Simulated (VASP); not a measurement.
MgSe (space group F-43m): the band gap from VASP (plane waves, PAW) at several levels of theory. Gaps are without spin-orbit coupling. Each level names its cell: its own relaxed one, PBE's, or the starting one. A gap is the smallest over the k-mesh and a band path; hybrids may have named points in place of the path, and GW has the mesh alone.  mBJ is a potential without an energy functional, so only the levels count.

```json
[
 {"level": "LDA (own cell)", "band gap (eV)": "2.58"},
 {"level": "PBEsol (starting cell)", "band gap (eV)": "2.52"},
 {"level": "r2SCAN (starting cell)", "band gap (eV)": "3.34"},
 {"level": "mBJ (TB09) (PBE cell)", "band gap (eV)": "3.92"},
 {"level": "HSE06 (PBE cell)", "band gap (eV)": "3.52"}
]
```

The cell of the LDA (own cell) run:

```yaml
crystal:
  lattice:
    - [0.00000, 2.93291, 2.93291]
    - [2.93291, 0.00000, 2.93291]
    - [2.93291, 2.93291, 0.00000]
  atoms:
    - { symbol: Mg, position: [0.00000, 0.00000, 0.00000] }
    - { symbol: Se, position: [0.25000, 0.25000, 0.25000] }
```

Only levels that ran to the end are used. Left out are those held back, those with too coarse a band path, GW runs whose mesh misses a band edge, hybrids' fits of cells that aren't cubic and levels without matching references; a question may draw on a part of the rest.

The structure comes from a computed database's MgSe entry (F-43m); how it stands against other phases isn't given here.
